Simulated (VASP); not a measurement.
# NiTe2 (Melonite) with PBEsol + U: from relaxation to properties, part 9 of 11

What structure and properties does PBEsol + U give NiTe2 (Melonite), and how near are they to the measured ones? The start is a cell from a database of measured crystal structures.

VASP 6.6.1, plane waves and PAW; the level of theory is named at each step.

Still holding for the runs below: This run allows spin, but its moments start at zero, where symmetry between the spins tends to hold them, although Ni can carry a moment. A U on the itinerant d states of such a compound is hard to justify; it moves the bands at the Fermi level.

So far. Step 9 (Density, ELF and potential (PBEsol + U)): In this run the pressure is -0.05 GPa, small enough to go on. Step 10 (Band structure (PBEsol + U)): There is no gap at this level. The relaxed cell has a = 3.792, c = 5.100 Å (conventional setting).

The database entry behind the starting cell differs from later determinations by our own check (c about 0.7 % long), so it need not match the best structure at ambient conditions.

### 11. Total and projected DOS (PBEsol + U)

Level of this step: PBEsol, DFT+U (Ni d 5 eV), zero-moment start; plane waves and PAW (Ni, Te) (VASP).

A density of states needs more k-points than a total energy; ISMEAR = -5 takes tetrahedra, and LORBIT projects the states on the PAW spheres. The mesh is finer than in the run before.

Contents of INCAR:

```
SYSTEM = NiTe2
PREC = Accurate
ENCUT = 400
EDIFF = 1E-06
NELM = 100
ISMEAR = -5
SIGMA = 0.05
LREAL = .FALSE.
ALGO = Normal
GGA = PS
NBANDS = 25
ISPIN = 2
MAGMOM = 0 -0 -0
LDAU = .TRUE.
LDAUTYPE = 2
LDAUL = 2 -1
LDAUU = 5 0
LDAUJ = 0 0
LDAUPRINT = 1
LASPH = .TRUE.
LMAXMIX = 4
LORBIT = 11
LWAVE = .FALSE.
LCHARG = .FALSE.
KPAR = 8
NEDOS = 2001
```

Contents of POSCAR:

```
NiTe2
1.0
    3.7918420588      0.0000000000      0.0000000000
   -1.8959210294      3.2838315500      0.0000000000
    0.0000000000      0.0000000000      5.1002143523
Ni Te
1 2
Direct
    0.0000000000      0.0000000000      0.0000000000
    0.3333333333      0.6666666667      0.2531639661
    0.6666666667      0.3333333333      0.7468360339
```

Contents of KPOINTS:

```
Automatic mesh
0
Gamma
12 12 8
0 0 0
```

Potentials, in the order of the species: Ni and Te (PBE family, release 64).

Run with:

```sh
$ mpirun -np 8 vasp_std
```

Log:

```text
[... set-up lines as in an earlier step ...]
 entering main loop
       N       E                     dE             d eps       ncg     rms          rms(c)
DAV:   1     0.108399704158E+03    0.10840E+03   -0.73590E+03 13156   0.673E+02
DAV:   2    -0.294569419362E+01   -0.11135E+03   -0.10417E+03 14584   0.172E+02
DAV:   3    -0.111724847803E+02   -0.82268E+01   -0.81254E+01 16178   0.531E+01
DAV:   4    -0.113315259438E+02   -0.15904E+00   -0.15888E+00 15564   0.733E+00
DAV:   5    -0.113357253820E+02   -0.41994E-02   -0.41962E-02 16822   0.125E+00    0.126E+01
DAV:   6    -0.114043926407E+02   -0.68667E-01   -0.25273E+00 15639   0.249E+01    0.840E+00
DAV:   7    -0.112373147287E+02    0.16708E+00   -0.24545E+00 16190   0.282E+01    0.657E+00
DAV:   8    -0.110522345345E+02    0.18508E+00   -0.82859E-01 15472   0.137E+01    0.122E+00
DAV:   9    -0.110561693406E+02   -0.39348E-02   -0.51512E-02 16455   0.198E+00    0.357E-01
DAV:  10    -0.110562778125E+02   -0.10847E-03   -0.25563E-03 18376   0.679E-01    0.152E-01
DAV:  11    -0.110564089001E+02   -0.13109E-03   -0.61246E-04 20295   0.177E-01    0.537E-02
DAV:  12    -0.110563587820E+02    0.50118E-04   -0.73846E-05 16551   0.940E-02    0.335E-02
DAV:  13    -0.110563515247E+02    0.72573E-05   -0.14081E-05 20174   0.341E-02    0.108E-02
DAV:  14    -0.110563488318E+02    0.26930E-05   -0.18463E-06 10049   0.130E-02    0.421E-03
DAV:  15    -0.110563483592E+02    0.47254E-06   -0.97129E-07  8785   0.681E-03
   1 F= -.11056348E+02 E0= -.11056348E+02  d E =0.000000E+00  mag=     0.0000
 -----------------------------------------------------------------------------
|                                                                             |
|           W    W    AA    RRRRR   N    N  II  N    N   GGGG   !!!           |
|           W    W   A  A   R    R  NN   N  II  NN   N  G    G  !!!           |
|           W    W  A    A  R    R  N N  N  II  N N  N  G       !!!           |
|           W WW W  AAAAAA  RRRRR   N  N N  II  N  N N  G  GGG   !            |
|           WW  WW  A    A  R   R   N   NN  II  N   NN  G    G                |
|           W    W  A    A  R    R  N    N  II  N    N   GGGG   !!!           |
|                                                                             |
|     Tetrahedron method does not include variations of the Fermi             |
|     occupations, so forces and stress will be inaccurate. We suggest        |
|     using a different smearing scheme ISMEAR = 1 or 2 for metals in         |
|     relaxations.                                                            |
|                                                                             |
 -----------------------------------------------------------------------------
```

Wall time 97 s (8 MPI ranks of AMD EPYC 7R43, shared host); peak memory 2.7 GiB; 10 min of CPU time.

Parts of OUTCAR (step 11):

```text
   k-points           NKPTS =    131   k-points in BZ     NKDIM =    131   number of bands    NBANDS=     25

   NELECT =      22.0000    total number of electrons

atom =   1  type =  1  l = 2

 onsite density matrix

spin component  1

  0.8813 -0.0000 -0.0000  0.0708 -0.0000
 -0.0000  0.8318 -0.0000  0.0000  0.0708
 -0.0000 -0.0000  0.9267  0.0000 -0.0000
  0.0708  0.0000  0.0000  0.8318  0.0000
 -0.0000  0.0708 -0.0000  0.0000  0.8813

spin component  2

 occupancies and eigenvectors

  o =  0.7815  v =  0.0000  0.0000  0.0000  0.0000  0.0000  0.0000  0.8153 -0.0000  0.0000 -0.5790      0.0000  0.0000  0.0000  0.0000  0.0000  0.0000  0.0000  0.0000  0.0000  0.0000
  o =  0.7815  v =  0.0000  0.0000  0.0000  0.0000  0.0000  0.5790  0.0000  0.0000 -0.8153  0.0000      0.0000  0.0000  0.0000  0.0000  0.0000  0.0000  0.0000  0.0000  0.0000  0.0000
  o =  0.7815  v =  0.0000  0.8153 -0.0000  0.0000 -0.5790  0.0000  0.0000  0.0000  0.0000  0.0000      0.0000  0.0000  0.0000  0.0000  0.0000  0.0000  0.0000  0.0000  0.0000  0.0000
  o =  0.7815  v =  0.5790  0.0000  0.0000 -0.8153  0.0000  0.0000  0.0000  0.0000  0.0000  0.0000      0.0000  0.0000  0.0000  0.0000  0.0000  0.0000  0.0000  0.0000  0.0000  0.0000
  o =  0.9267  v =  0.0000  0.0000  1.0000  0.0000  0.0000  0.0000  0.0000  0.0000  0.0000  0.0000      0.0000  0.0000  0.0000  0.0000  0.0000  0.0000  0.0000  0.0000  0.0000  0.0000
  o =  0.9267  v =  0.0000  0.0000  0.0000  0.0000  0.0000  0.0000  0.0000  1.0000  0.0000  0.0000      0.0000  0.0000  0.0000  0.0000  0.0000  0.0000  0.0000  0.0000  0.0000  0.0000
  o =  0.9316  v =  0.0000  0.5790 -0.0000  0.0000  0.8153  0.0000  0.0000  0.0000  0.0000  0.0000      0.0000  0.0000  0.0000  0.0000  0.0000  0.0000  0.0000  0.0000  0.0000  0.0000
  o =  0.9316  v = -0.8153  0.0000  0.0000 -0.5790  0.0000  0.0000  0.0000  0.0000  0.0000  0.0000      0.0000  0.0000  0.0000  0.0000  0.0000  0.0000  0.0000  0.0000  0.0000  0.0000
  o =  0.9316  v =  0.0000  0.0000  0.0000  0.0000  0.0000  0.0000  0.5790 -0.0000  0.0000  0.8153      0.0000  0.0000  0.0000  0.0000  0.0000  0.0000  0.0000  0.0000  0.0000  0.0000
  o =  0.9316  v =  0.0000  0.0000  0.0000  0.0000  0.0000 -0.8153  0.0000  0.0000 -0.5790  0.0000      0.0000  0.0000  0.0000  0.0000  0.0000  0.0000  0.0000  0.0000  0.0000  0.0000

 E-fermi :   8.8686

 spin component 1
 k-point     1 :       0.0000    0.0000    0.0000
  band No.  band energies     occupation
    ...
      4       4.6553      1.00000
      5       4.6553      1.00000
      6       5.8005      1.00000
      7       5.8005      1.00000
      8       6.2890      1.00000
      9       9.3290      0.31017
     10       9.3290     -0.23466
     11       9.6889      0.00000
     12       9.6889      0.00000
     13      11.6138      0.00000
    ...

 k-point     2 :       0.0833    0.0000    0.0000
  band No.  band energies     occupation
    ...
      6       5.7742      1.00000
      7       5.7869      1.00000
      8       6.2670      1.00000
      9       8.3743      1.01022
     10       8.7299      0.89034
     11       9.6751     -0.00402
     12      10.2056      0.00000
     13      11.4819      0.00000
     14      12.9285      0.00000
     15      14.8202      0.00000
    ...

  Total        0.0568060      0.0568060     -0.1416935      0.0000000      0.0000000      0.0000000
  in kB        1.4331284      1.4331284     -3.5747105      0.0000000      0.0000000      0.0000000
  external PRESSURE =      -0.2361512 kB  Pullay stress =       0.0000000 kB

 POSITION                                       TOTAL-FORCE (eV/Angst)
 -----------------------------------------------------------------------------------
      0.00000      0.00000      0.00000        -0.000000      0.000000      0.000000
     -0.00000      2.18922      1.29119         0.000000     -0.000000     -0.101018
      1.89592      1.09461      3.80902         0.000000      0.000000      0.101018
 -----------------------------------------------------------------------------------
    total drift:                               -0.000000     -0.000000     -0.000000

  FREE ENERGIE OF THE ION-ELECTRON SYSTEM (eV)
  ---------------------------------------------------
  free  energy   TOTEN  =       -11.0563483592 eV

  energy  without entropy=      -11.0563483592  energy(sigma->0) =      -11.05634836

 magnetization (x)
# of ion       s       p       d       tot
------------------------------------------
    1        0.000  -0.000   0.000   0.000
    2        0.000  -0.000  -0.000  -0.000
    3        0.000  -0.000  -0.000  -0.000
--------------------------------------------------
tot          0.000  -0.000   0.000   0.000

[... 6 parts as in an earlier step ...]

[... 13 further parts left out ...]
```

On this mesh force components of up to 0.10 eV/Å appear, so the relaxed positions are not converged with the sampling. With tetrahedra the forces and stress of a metal are not exact derivatives of the energy.

This step gave:

| Property | Result |
| --- | --- |
| irreducible k-points | 131 |
| free energy (TOTEN) | -11.06 eV |
| Fermi energy | 8.869 eV |
| pressure | -0.02362 GPa |
| DOS at the Fermi level | 1.374 states/eV/cell |

The density of states has structure finer than the step of the table below, so its rows give means over 0.5 eV, whole bins alone (the curve runs from -12.0 to 5.48 eV). Peaks (eV: height): total -11.18: 2.85, -3.85: 6.44, -3.28: 8.57, -2.99: 11.9; Ni d -3.85: 3.46, -3.21: 6.57, -2.99: 10.0; Te p -5.87: 0.865, -3.85: 1.27, -3.28: 0.853, 1.68: 0.934; Ni p -3.85: 0.103, -3.28: 0.0892, -2.42: 0.133, -1.56: 0.123; Te s -11.18: 1.91.

States under -12.0 eV and over 5.5 eV are left out; both spin channels agree and are summed. Density of states against energy, zero at the Fermi level; means over each step; values in states/eV/cell:

```
energy (eV)   total     Ni d     Te p     Ni p     Te s     Ni s     Te d
      -11.5    1.67   0.0408   0.0151   0.0349     1.10   0.0142  0.00182
      -11.0    1.89   0.0685   0.0195   0.0304     1.28   0.0176  0.00147
      -10.5   0.592   0.0174  0.00372   0.0127    0.415  0.00210   4.0e-4
      -10.0       0        0        0        0        0        0        0
       -9.5       0        0        0        0        0        0        0
       -9.0       0        0        0        0        0        0        0
       -8.5       0        0        0        0        0        0        0
       -8.0       0        0        0        0        0        0        0
       -7.5       0        0        0        0        0        0        0
       -7.0  0.0147  0.00123  0.00452   1.1e-4   1.1e-4  0.00162   3.1e-5
       -6.5   0.652   0.0597    0.201  0.00942  0.00962   0.0580  0.00215
       -6.0    2.27    0.244    0.705   0.0508   0.0501    0.149  0.00912
       -5.5    1.79    0.279    0.547   0.0424   0.0559   0.0712  0.00750
       -5.0    1.49    0.329    0.423   0.0338   0.0488   0.0590  0.00959
       -4.5    2.06    0.676    0.517   0.0445   0.0468   0.0648   0.0177
       -4.0    4.49     2.31    0.912   0.0749   0.0460   0.0575   0.0354
       -3.5    4.81     3.16    0.642   0.0566   0.0302   0.0539   0.0337
       -3.0    6.93     5.42    0.506   0.0643   0.0327   0.0837   0.0406
       -2.5    3.96     2.33    0.647    0.121   0.0459   0.0440   0.0274
       -2.0    2.11    0.888    0.515    0.104   0.0386   0.0178   0.0197
       -1.5    1.98    0.616    0.599    0.112   0.0535   0.0163   0.0216
       -1.0    1.39    0.322    0.482   0.0816   0.0403   0.0102   0.0177
       -0.5    1.27    0.317    0.438   0.0619   0.0401  0.00668   0.0181
        0.0    1.42    0.408    0.456   0.0456   0.0447   0.0135   0.0262
        0.5    1.85    0.502    0.641   0.0416   0.0532   0.0160   0.0345
        1.0    1.52    0.373    0.589   0.0302   0.0358   0.0112   0.0262
        1.5    2.07    0.465    0.897   0.0311   0.0325   0.0152   0.0304
        2.0    1.63    0.319    0.797   0.0163   0.0150  0.00562   0.0174
        2.5   0.166   0.0209   0.0940  0.00106  0.00128   1.6e-4  0.00102
        3.0  0.0120  0.00173   5.3e-4   2.6e-5   6.6e-5  0.00123  0.00166
        3.5   0.434   0.0461   0.0255  0.00400  0.00378   0.0581   0.0621
        4.0   0.946   0.0629   0.0726   0.0227   0.0155    0.138    0.138
        4.5    1.38   0.0654    0.113   0.0523   0.0350    0.151    0.201
        5.0    1.73   0.0830    0.152   0.0601   0.0431    0.149    0.251
```

Force by atom:

| atom | x (eV/Å) | y (eV/Å) | z (eV/Å) | size |
| --- | --- | --- | --- | --- |
| Ni1 | 0.000 | 0.000 | 0.000 | 0.000 |
| Te2 | 0.000 | 0.000 | -0.101 | 0.101 |
| Te3 | 0.000 | 0.000 | 0.101 | 0.101 |

The finer mesh and the other smearing move the Fermi level by +0.05 eV from the 8×8×5 run, one measure of the sampling error in the zero of the bands above. Of the states within 0.3 eV of the Fermi level, the largest shares in the PAW spheres are Te p 32 % and Ni d 29 %. The rest lies in smaller channels or between the spheres.

(Continued in part 10 of 11.)

[Lines on the potential files, build, host, timing and source positions are cut from VASP's logs without a mark.]

[Logs are printed without paths, hosts, clocks, repeated set-up lines and the standing remarks that a program may print on its own settings, such as how far it seeks lower states.]

[Hosts, paths, dates, database ids (printed as entryN), source tags and the programs' standing remarks are cut or masked in the printed files.]

[A measured line is paired with the nearest computed mode of its activity, which favours agreement.]

[In band tables of VASP the shares of atoms and orbitals are scaled to a sum of 1 inside the atoms' spheres.]
